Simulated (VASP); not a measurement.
OSZICAR of a VASP run on Cr (bcc cell strained to orthorhombic, with one atom moved off the body centre; AFM order):

**OSZICAR**
```
       N       E                     dE             d eps       ncg     rms          rms(c)
DAV:   1     0.205580105063E+03    0.20558E+03   -0.12669E+04 16992   0.176E+03
DAV:   2    -0.109304431754E+02   -0.21651E+03   -0.21557E+03 16650   0.515E+02
DAV:   3    -0.219490631115E+02   -0.11019E+02   -0.10777E+02 22328   0.112E+02
DAV:   4    -0.220817643449E+02   -0.13270E+00   -0.13259E+00 18466   0.156E+01
DAV:   5    -0.220858511051E+02   -0.40868E-02   -0.40856E-02 25708   0.203E+00    0.187E+01
DAV:   6    -0.190083478804E+02    0.30775E+01   -0.18673E+01 17726   0.591E+01    0.502E+00
DAV:   7    -0.190367412790E+02   -0.28393E-01   -0.34761E-01 18564   0.900E+00    0.301E+00
DAV:   8    -0.190373119339E+02   -0.57065E-03   -0.25962E-02 23776   0.202E+00    0.108E+00
DAV:   9    -0.190318996400E+02    0.54123E-02   -0.26357E-02 21456   0.165E+00    0.313E-01
DAV:  10    -0.190327648755E+02   -0.86524E-03   -0.33181E-03 25288   0.691E-01    0.147E-01
DAV:  11    -0.190330098275E+02   -0.24495E-03   -0.20876E-03 24050   0.287E-01    0.108E-01
DAV:  12    -0.190332249629E+02   -0.21514E-03   -0.45344E-03 23154   0.483E-01    0.495E-02
DAV:  13    -0.190332746370E+02   -0.49674E-04   -0.49343E-04 23776   0.177E-01    0.292E-02
DAV:  14    -0.190332875591E+02   -0.12922E-04   -0.11450E-04 23368   0.659E-02    0.175E-02
DAV:  15    -0.190332928438E+02   -0.52848E-05   -0.19958E-04 23422   0.925E-02    0.312E-03
DAV:  16    -0.190332935038E+02   -0.65996E-06   -0.11744E-05 21790   0.260E-02    0.112E-03
DAV:  17    -0.190332936348E+02   -0.13099E-06   -0.29287E-07  8934   0.822E-03
   1 F= -.19033294E+02 E0= -.19033468E+02  d E =0.522146E-03  mag=    -0.0000
```

**Question.** Which electronic solver shows in the log?

**Answer.** It is blocked Davidson (ALGO = Normal, or the opening steps of other solvers). The INCAR had ALGO = Normal.

**Question.** How was spin treated?

**Answer.** Collinear spin (ISPIN = 2): the summary line carries one mag value, 0.00 μB in the cell.

**Question.** Can the final energy be trusted as converged?

**Answer.** Only as far as the electronic loop goes: it met its threshold, but with too few bands, so the energy isn't converged in the number of bands. It stopped with EDIFF = 1E-6, NELM = 100 (PBE GGA, plane waves, VASP's PBE PAW potentials (set 64)).

The crystal is antiferromagnetic Cr in a distorted bcc cell, which was not relaxed. The run is one of a series of settings (NBANDS = 14 against the base run), some of them coarse on purpose. VASP warned that the highest band is occupied, so more bands are needed.
